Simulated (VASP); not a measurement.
Calculation: LDA (Ceperley-Alder, Perdew-Zunger), VASP's LDA PAW potentials (set 64) (plane waves; VASP 6.6.1).

A VASP calculation is set up with these files.

**INCAR**
```
! general
SYSTEM  = NbC
PREC    = Accurate
ENCUT   = 620
LREAL   = F
LASPH   = T

! electronic loop
EDIFF   = 1E-6
NELM    = 100
ALGO    = Normal
LMAXMIX = 4

! smearing
ISMEAR  = 1
SIGMA   = 0.1

! ions
IBRION  = 2
NSW     = 40
ISIF    = 3
EDIFFG  = -0.02
PSTRESS = 50

! output
LWAVE   = F
LCHARG  = F
```

**POSCAR**
```
NbC
1.0
  0.0000000000   2.2136093099   2.2136093099
  2.2136093099   0.0000000000   2.2136093099
  2.2136093099   2.2136093099   0.0000000000
Nb C
1 1
direct
  0.0000000000   0.0000000000   0.0000000000
  0.5000000000   0.5000000000   0.5000000000
```

### KPOINTS
```
Regular mesh
0
G
  14 14 14
0 0 0
```

POTCAR, in this order: Nb_sv C (LDA.64 set). Program: vasp_std.

The run wrote:

OSZICAR:
```
       N       E                     dE             d eps       ncg     rms          rms(c)
DAV:   1     0.181502905726E+03    0.18150E+03   -0.10110E+04  2512   0.164E+03
DAV:   2    -0.139660581759E+02   -0.19547E+03   -0.18708E+03  2892   0.569E+02
DAV:   3    -0.257021649040E+02   -0.11736E+02   -0.11154E+02  3720   0.115E+02
DAV:   4    -0.263628752917E+02   -0.66071E+00   -0.64640E+00  3644   0.256E+01
DAV:   5    -0.264081212996E+02   -0.45246E-01   -0.45222E-01  4056   0.576E+00    0.135E+01
DAV:   6    -0.228021268823E+02    0.36060E+01   -0.19047E+01  4084   0.405E+01    0.400E+00
DAV:   7    -0.226605730451E+02    0.14155E+00   -0.75754E-01  3864   0.100E+01    0.252E+00
DAV:   8    -0.226487240541E+02    0.11849E-01   -0.11973E-01  3144   0.342E+00    0.674E-01
DAV:   9    -0.226458361324E+02    0.28879E-02   -0.24524E-02  3244   0.117E+00    0.301E-01
DAV:  10    -0.226460486371E+02   -0.21250E-03   -0.16813E-03  4248   0.508E-01    0.160E-01
DAV:  11    -0.226458973080E+02    0.15133E-03   -0.69341E-04  3024   0.202E-01    0.276E-02
DAV:  12    -0.226458984154E+02   -0.11074E-05   -0.31876E-05  4068   0.913E-02    0.810E-03
DAV:  13    -0.226458979391E+02    0.47629E-06   -0.16884E-06  2408   0.109E-02
   1 F= -.21968892E+02 E0= -.21968591E+02  d E =-.219689E+02
       N       E                     dE             d eps       ncg     rms          rms(c)
DAV:   1    -0.229051762183E+02   -0.25928E+00   -0.11599E+01  2560   0.607E+01    0.521E+00
DAV:   2    -0.226284647807E+02    0.27671E+00   -0.90374E-01  3196   0.159E+01    0.169E+00
DAV:   3    -0.225740009503E+02    0.54464E-01   -0.25739E-01  4316   0.583E+00    0.729E-01
DAV:   4    -0.225794041294E+02   -0.54032E-02   -0.13780E-02  3480   0.996E-01    0.389E-01
DAV:   5    -0.225832272351E+02   -0.38231E-02   -0.12322E-02  4376   0.112E+00    0.385E-01
DAV:   6    -0.225849664695E+02   -0.17392E-02   -0.31028E-03  4524   0.514E-01    0.121E-01
DAV:   7    -0.225848160523E+02    0.15042E-03   -0.63171E-04  4124   0.261E-01    0.382E-02
DAV:   8    -0.225848055359E+02    0.10516E-04   -0.36596E-05  3688   0.807E-02    0.505E-03
DAV:   9    -0.225848066872E+02   -0.11514E-05   -0.76438E-06  3780   0.203E-02    0.471E-03
DAV:  10    -0.225848062438E+02    0.44346E-06   -0.12711E-06  1796   0.149E-02
   2 F= -.21941800E+02 E0= -.21941490E+02  d E =0.270926E-01
       N       E                     dE             d eps       ncg     rms          rms(c)
DAV:   1    -0.227939349111E+02   -0.20913E+00   -0.57568E+00  2620   0.431E+01    0.339E+00
DAV:   2    -0.226666591885E+02    0.12728E+00   -0.52658E-01  3280   0.119E+01    0.123E+00
DAV:   3    -0.226366517614E+02    0.30007E-01   -0.97699E-02  4340   0.366E+00    0.360E-01
DAV:   4    -0.226384002908E+02   -0.17485E-02   -0.13353E-02  4408   0.100E+00    0.311E-01
DAV:   5    -0.226405860526E+02   -0.21858E-02   -0.24605E-03  4632   0.412E-01    0.132E-01
DAV:   6    -0.226411967616E+02   -0.61071E-03   -0.18377E-03  4624   0.378E-01    0.311E-02
DAV:   7    -0.226411818746E+02    0.14887E-04   -0.16010E-04  3916   0.121E-01    0.137E-02
DAV:   8    -0.226411789213E+02    0.29534E-05   -0.10091E-05  3200   0.351E-02    0.510E-03
DAV:   9    -0.226411793059E+02   -0.38462E-06   -0.13176E-06  2288   0.121E-02
   3 F= -.21974123E+02 E0= -.21973817E+02  d E =-.523044E-02
```

File OUTCAR:
```
------------------------ aborting loop because EDIFF is reached ----------------------------------------
  FORCE on cell =-STRESS in cart. coord.  units (eV):
  Direction    XX          YY          ZZ          XY          YZ          ZX
  --------------------------------------------------------------------------------------
  Total        0.6578190      0.6578190      0.6578190     -0.0000000     -0.0000000      0.0000000
  in kB       49.3075814     49.3075814     49.3075814     -0.0000000     -0.0000000      0.0000000
  external PRESSURE =      -0.6924186 kB  Pullay stress =      50.0000000 kB
  volume of cell :       21.37
      direct lattice vectors                 reciprocal lattice vectors
     0.000000000  2.202712242  2.202712242    -0.226992882  0.226992882  0.226992882
     2.202712242  0.000000000  2.202712242     0.226992882 -0.226992882  0.226992882
     2.202712242  2.202712242  0.000000000     0.226992882  0.226992882 -0.226992882
  FREE ENERGIE OF THE ION-ELECTRON SYSTEM (eV)
  ---------------------------------------------------
  free  energy   TOTEN  =       -22.6411793059 eV

  energy  without entropy=      -22.6402622844  energy(sigma->0) =      -22.64087363
  enthalpy is  TOTEN    =       -21.9741226621 eV   P V=        0.6670566438

 reached required accuracy - stopping structural energy minimisation
```
(Selected blocks of OUTCAR.)

### CONTCAR
```
NbC
   1.00000000000000
     0.0000000000000000    2.2027122420312173    2.2027122420312173
     2.2027122420312173    0.0000000000000000    2.2027122420312173
     2.2027122420312173    2.2027122420312173    0.0000000000000000
  Nb              C
     1     1
Direct
     0.0000000000000000    0.0000000000000000    0.0000000000000000
     0.5000000000000000    0.5000000000000000    0.5000000000000000
```

The compound is NbC in the rock salt structure. This run relaxes it under an external pressure of 5 GPa. Symmetry was kept, so distortions that lower it aren't found. The electron count is odd and the run is not spin-polarised, which forces a metal.
